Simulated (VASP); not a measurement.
The input files of a VASP run:

INCAR:
```
SYSTEM = Sn
PREC = Accurate
ENCUT = 180
EDIFF = 1E-6
NELM = 100
ALGO = Normal
LREAL = .FALSE.
LASPH = .TRUE.
ISMEAR = 0
SIGMA = 0.05
GGA = PE
LMAXMIX = 4
LWAVE = .FALSE.
LCHARG = .FALSE.
ISIF = 3
IBRION = 2
NSW = 40
EDIFFG = -0.01
```

KPOINTS:
```
Automatic mesh
0
Gamma
5 5 5
0 0 0
```

**POSCAR**
```
Sn
1
    0.0000000000     3.3093900000     3.3093900000
    3.3093900000     0.0000000000     3.3093900000
    3.3093900000     3.3093900000     0.0000000000
Sn
2
Direct
  0.0000000000   0.0000000000   0.0000000000
  0.2500000000   0.2500000000   0.2500000000
```

POTCAR, in this order: Sn_d (PBE.64 set). Program: vasp_std.

Output

standard output:
```
...
DAV:  14    -0.890798532294E+01    0.99239E+00   -0.26726E+00   462   0.210E+01    0.215E+01
DAV:  15    -0.879771424965E+01    0.11027E+00   -0.22173E-01   454   0.524E+00    0.201E+01
DAV:  16    -0.867823374221E+01    0.11948E+00   -0.29592E-02   396   0.957E-01    0.190E+01
DAV:  17    -0.860611248447E+01    0.72121E-01   -0.31522E-01   462   0.650E+00    0.158E+01
DAV:  18    -0.853987515501E+01    0.66237E-01   -0.71840E-02   418   0.144E+00    0.125E+01
DAV:  19    -0.843199382604E+01    0.10788E+00   -0.24252E-02   412   0.171E+00    0.102E+01
DAV:  20    -0.820813114478E+01    0.22386E+00   -0.24115E-01   452   0.663E+00    0.556E+00
DAV:  21    -0.814380284593E+01    0.64328E-01   -0.12301E-01   436   0.442E+00    0.217E+00
DAV:  22    -0.813898365094E+01    0.48192E-02   -0.16049E-02   424   0.122E+00    0.866E-01
DAV:  23    -0.813900063146E+01   -0.16981E-04   -0.57634E-04   372   0.213E-01    0.758E-01
DAV:  24    -0.813829323203E+01    0.70740E-03   -0.18176E-03   380   0.158E-01    0.100E-01
DAV:  25    -0.813828176783E+01    0.11464E-04   -0.68788E-04   464   0.310E-01    0.324E-02
DAV:  26    -0.813826153964E+01    0.20228E-04   -0.26508E-05   404   0.608E-02    0.225E-02
DAV:  27    -0.813825359654E+01    0.79431E-05   -0.18862E-05   456   0.549E-02    0.190E-02
DAV:  28    -0.813824894564E+01    0.46509E-05   -0.12228E-05   448   0.446E-02    0.824E-03
DAV:  29    -0.813824844209E+01    0.50354E-06   -0.41185E-07   182   0.599E-03
   3 F= -.81382484E+01 E0= -.81378953E+01  d E =-.144842E+01
 curvature:  -0.04 expect dE=-0.660E-01 dE for cont linesearch -0.660E-01
 ZBRENT: interpolating
 opt :   0.1130  next Energy=    -8.201435 (dE=-0.151E+01)
 bond charge predicted
       N       E                     dE             d eps       ncg     rms          rms(c)
DAV:   1    -0.844251200749E+01   -0.30426E+00   -0.44209E+00   392   0.295E+01    0.236E+00
DAV:   2    -0.828361929149E+01    0.15889E+00   -0.26850E-01   452   0.701E+00    0.106E+00
DAV:   3    -0.824447158140E+01    0.39148E-01   -0.10291E-01   454   0.444E+00    0.166E-01
DAV:   4    -0.824254585134E+01    0.19257E-02   -0.31671E-03   370   0.532E-01    0.295E-02
DAV:   5    -0.824251522472E+01    0.30627E-04   -0.70714E-05   484   0.648E-02    0.201E-02
DAV:   6    -0.824251382350E+01    0.14012E-05   -0.15388E-05   374   0.325E-02    0.617E-03
DAV:   7    -0.824251557981E+01   -0.17563E-05   -0.16863E-06   316   0.102E-02    0.144E-03
DAV:   8    -0.824251569168E+01   -0.11186E-06   -0.61991E-07   268   0.388E-03
   4 F= -.82425157E+01 E0= -.82421918E+01  d E =-.155268E+01
 curvature:  -0.04 expect dE=-0.211E-01 dE for cont linesearch -0.211E-01
 ZBRENT: interpolating
 opt :   0.1386  next Energy=    -8.292654 (dE=-0.160E+01)
 bond charge predicted
       N       E                     dE             d eps       ncg     rms          rms(c)
DAV:   1    -0.868417655796E+01   -0.44166E+00   -0.82086E+00   400   0.409E+01    0.329E+00
DAV:   2    -0.837866405200E+01    0.30551E+00   -0.52366E-01   452   0.102E+01    0.146E+00
DAV:   3    -0.830527948628E+01    0.73385E-01   -0.19120E-01   454   0.624E+00    0.237E-01
DAV:   4    -0.830153818603E+01    0.37413E-02   -0.63141E-03   378   0.751E-01    0.392E-02
DAV:   5    -0.830150095322E+01    0.37233E-04   -0.12164E-04   468   0.826E-02    0.273E-02
DAV:   6    -0.830149509267E+01    0.58606E-05   -0.30253E-05   366   0.452E-02    0.775E-03
DAV:   7    -0.830149744715E+01   -0.23545E-05   -0.30891E-06   324   0.142E-02    0.186E-03
DAV:   8    -0.830149758903E+01   -0.14189E-06   -0.99230E-07   278   0.528E-03
   5 F= -.83014976E+01 E0= -.83014943E+01  d E =-.161167E+01
 curvature:  -0.08 expect dE=-0.768E-03 dE for cont linesearch -0.768E-03
 ZBRENT: interpolating
 opt :   0.1422  next Energy=    -8.302363 (dE=-0.161E+01)
 bond charge predicted
       N       E                     dE             d eps       ncg     rms          rms(c)
DAV:   1    -0.830999393201E+01   -0.84965E-02   -0.16685E-01   392   0.611E+00    0.460E-01
DAV:   2    -0.830399424619E+01    0.59997E-02   -0.96592E-03   452   0.139E+00    0.208E-01
DAV:   3    -0.830249864625E+01    0.14956E-02   -0.40265E-03   454   0.910E-01    0.322E-02
DAV:   4    -0.830244069884E+01    0.57947E-04   -0.13846E-04   396   0.121E-01    0.617E-03
DAV:   5    -0.830244029495E+01    0.40388E-06   -0.29347E-06   288   0.190E-02
   6 F= -.83024403E+01 E0= -.83024391E+01  d E =-.161261E+01
 curvature:  -0.09 expect dE=-0.761E-06 dE for cont linesearch -0.761E-06
 trial: gam= 0.00000 g(F)=  0.802E-45 g(S)=  0.813E-05 ort =-0.142E-01 (trialstep = 0.828E+00)
 search vector abs. value=  0.813E-05
 reached required accuracy - stopping structural energy minimisation
```

**OUTCAR**
```
------------------------ aborting loop because EDIFF is reached ----------------------------------------
  FORCE on cell =-STRESS in cart. coord.  units (eV):
  Direction    XX          YY          ZZ          XY          YZ          ZX
  --------------------------------------------------------------------------------------
  Total        0.0106002      0.0106002      0.0106002     -0.0000000     -0.0000000     -0.0000000
  in kB        0.2853435      0.2853435      0.2853435     -0.0000000     -0.0000000     -0.0000000
  external PRESSURE =       0.2853435 kB  Pullay stress =       0.0000000 kB
  volume of cell :       59.52
      direct lattice vectors                 reciprocal lattice vectors
    -0.000000000  3.098907962  3.098907962    -0.161347160  0.161347160  0.161347160
     3.098907962 -0.000000000  3.098907962     0.161347160 -0.161347160  0.161347160
     3.098907962  3.098907962 -0.000000000     0.161347160  0.161347160 -0.161347160
 POSITION                                       TOTAL-FORCE (eV/Angst)
 -----------------------------------------------------------------------------------
      6.19782      6.19782      6.19782        -0.000000     -0.000000      0.000000
      1.54945      1.54945      1.54945         0.000000      0.000000     -0.000000
 -----------------------------------------------------------------------------------
    total drift:                                0.000000      0.000000      0.000000
  FREE ENERGIE OF THE ION-ELECTRON SYSTEM (eV)
  ---------------------------------------------------
  free  energy   TOTEN  =        -8.3024402950 eV

  energy  without entropy=       -8.3024379423  energy(sigma->0) =       -8.30243912

 reached required accuracy - stopping structural energy minimisation
```
(Selected blocks of OUTCAR.)

Question: Read input and log: which fault does this run have?
A. ALGO = VeryFast starts from random orbitals with almost no delay (NELMDL = -1)
B. SIGMA is far too large
C. NELM is too small, so the electronic loop ends before EDIFF is met
D. ENCUT is too low for a cell relaxation, so Pulay stress biases the volume

Answer: D, ENCUT is too low for a cell relaxation, so Pulay stress biases the volume. The run ends without an error. Against the sound run, the energy per atom (σ→0) falls by 0.341 eV/atom; the band gap increases by 0.26 eV; the volume shrinks by 19 %.

To mend it, set ENCUT = 400.

The mended run (PBE GGA, plane waves, VASP's PBE PAW potentials (set 64)) converges, and its OSZICAR ends with
```
   3 F= -.76201898E+01 E0= -.76194707E+01  d E =-.295846E-02
```

The compound is Sn in the diamond structure, grey tin, stable below 13 °C.
